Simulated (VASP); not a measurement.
Output of a VASP run:

File OSZICAR:
```
       N       E                     dE             d eps       ncg     rms          rms(c)
DAV:   1     0.169536969529E+03    0.16954E+03   -0.10636E+04  2704   0.147E+03
DAV:   2    -0.149250267569E+02   -0.18446E+03   -0.17807E+03  3173   0.503E+02
DAV:   3    -0.245625696663E+02   -0.96375E+01   -0.93284E+01  3823   0.982E+01
DAV:   4    -0.251101391243E+02   -0.54757E+00   -0.54492E+00  4039   0.232E+01
DAV:   5    -0.251268600764E+02   -0.16721E-01   -0.16658E-01  3987   0.317E+00    0.133E+01
DAV:   6    -0.220140597609E+02    0.31128E+01   -0.14078E+01  4393   0.377E+01    0.474E+00
DAV:   7    -0.218966759934E+02    0.11738E+00   -0.63736E-01  3731   0.914E+00    0.296E+00
DAV:   8    -0.218797759926E+02    0.16900E-01   -0.16597E-01  3634   0.420E+00    0.709E-01
DAV:   9    -0.218770648441E+02    0.27111E-02   -0.33861E-02  3738   0.176E+00    0.449E-01
DAV:  10    -0.218769005908E+02    0.16425E-03   -0.26465E-03  3820   0.662E-01    0.121E-01
DAV:  11    -0.218768427498E+02    0.57841E-04   -0.45836E-04  3617   0.219E-01    0.327E-02
DAV:  12    -0.218768423735E+02    0.37629E-06   -0.20680E-05  3789   0.592E-02    0.694E-03
DAV:  13    -0.218768423899E+02   -0.16375E-07   -0.12068E-06  4180   0.114E-02    0.562E-03
DAV:  14    -0.218768427260E+02   -0.33605E-06   -0.26289E-07  2542   0.835E-03    0.171E-03
DAV:  15    -0.218768427063E+02    0.19630E-07   -0.39860E-08  1747   0.203E-03
   1 F= -.21876843E+02 E0= -.21876601E+02  d E =-.726305E-03
```

### OUTCAR
```
------------------------ aborting loop because EDIFF is reached ----------------------------------------
  FORCE on cell =-STRESS in cart. coord.  units (eV):
  Direction    XX          YY          ZZ          XY          YZ          ZX
  --------------------------------------------------------------------------------------
  Total        1.4053018      1.4053018      1.4053018     -0.0000000     -0.0000000      0.0000000
  in kB      110.6967284    110.6967284    110.6967284     -0.0000000     -0.0000000      0.0000000
  external PRESSURE =     110.6967284 kB  Pullay stress =       0.0000000 kB
  volume of cell :       20.34
      direct lattice vectors                 reciprocal lattice vectors
     0.000000000  2.166565376  2.166565376    -0.230780020  0.230780020  0.230780020
     2.166565376  0.000000000  2.166565376     0.230780020 -0.230780020  0.230780020
     2.166565376  2.166565376  0.000000000     0.230780020  0.230780020 -0.230780020
  FREE ENERGIE OF THE ION-ELECTRON SYSTEM (eV)
  ---------------------------------------------------
  free  energy   TOTEN  =       -21.8768427063 eV

  energy  without entropy=      -21.8761164013  energy(sigma->0) =      -21.87660060
```
(Selected blocks of OUTCAR.)

File POSCAR:
```
NbN
1
    0.0000000000     2.1665653764     2.1665653764
    2.1665653764     0.0000000000     2.1665653764
    2.1665653764     2.1665653764     0.0000000000
Nb N
1 1
Direct
  0.0000000000   1.0000000000   0.0000000000
  0.5000000000   0.5000000000   0.5000000000
```

Q: Reconstruct the remaining input files.

A: Several could match; the one computed here: the input of the run itself, PBEsol GGA, plane waves, VASP's PBE PAW potentials (set 64).

### INCAR
```
SYSTEM=NbN
PREC=Accurate; ENCUT=520; LREAL=.False.
LASPH=.True.
EDIFF=1E-7; NELM=100; ALGO=Normal
LMAXMIX=4
ISMEAR=1; SIGMA=0.1
GGA=PS
ISIF=2
LWAVE=.False.; LCHARG=.False.
```

**KPOINTS**
```
Automatic
0
Gamma
  14 14 14
```

POTCAR, in this order: Nb_sv N (PBE.64 set). Program: vasp_std.

The compound is NbN in the rock salt structure, the cubic δ form, which competes with hexagonal ones. This cell is one point of a volume scan, at 0.97 of the reference volume. VASP warned that the highest band is occupied, so more bands are needed.
